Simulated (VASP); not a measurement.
Data:

```
CELL_PARAMETERS angstrom
      3.55613     0.00000     0.00000
     -1.77807     3.07970     0.00000
      0.00000     0.00000    26.85408
ATOMIC_POSITIONS crystal
  Pb 0.00000 0.00000 0.33781
  Pb 0.66667 0.33333 0.44594
  Pb 0.33333 0.66667 0.55406
  Pb 0.00000 0.00000 0.66219
```

These are PBE GGA, VASP's PBE PAW potentials (set 64) (plane waves; VASP) values and carry that method's errors. Settings: PREC = Normal, EDIFF = 1E-5, 400 eV cut-off, 9×9×1 Γ-centred mesh, first-order Methfessel-Paxton smearing of 0.10 eV, potentials Pb_d.

Q: The ions are relaxed. What does this cell relax into?

A: 
```
CELL_PARAMETERS angstrom
      3.55613     0.00000     0.00000
     -1.77807     3.07970     0.00000
      0.00000     0.00000    26.85408
ATOMIC_POSITIONS crystal
  Pb 0.00000 0.00000 0.34009
  Pb 0.66667 0.33333 0.44294
  Pb 0.33333 0.66667 0.55706
  Pb 0.00000 0.00000 0.65991
```

Q: How much energy does the relaxation gain?

A: The energy (σ→0) changes by -10.2 meV/atom, in 6 ionic steps.

| step | E(σ→0) (eV) | max force (eV/Å) | pressure (GPa) | volume (Å³) |
|---|---|---|---|---|
| 1 | -13.8970 | 0.275 | -0.65 | 294.10 |
| 2 | -13.9083 | 0.239 | -0.64 | 294.10 |
| 3 | -13.9334 | 0.101 | -0.54 | 294.10 |
| 4 | -13.9215 | 0.157 | -0.11 | 294.10 |
| 5 | -13.9373 | 0.032 | -0.40 | 294.10 |
| 6 | -13.9377 | 0.030 | -0.43 | 294.10 |

The cell is a thin slab with vacuum, built from Pb (fcc): (111) face.
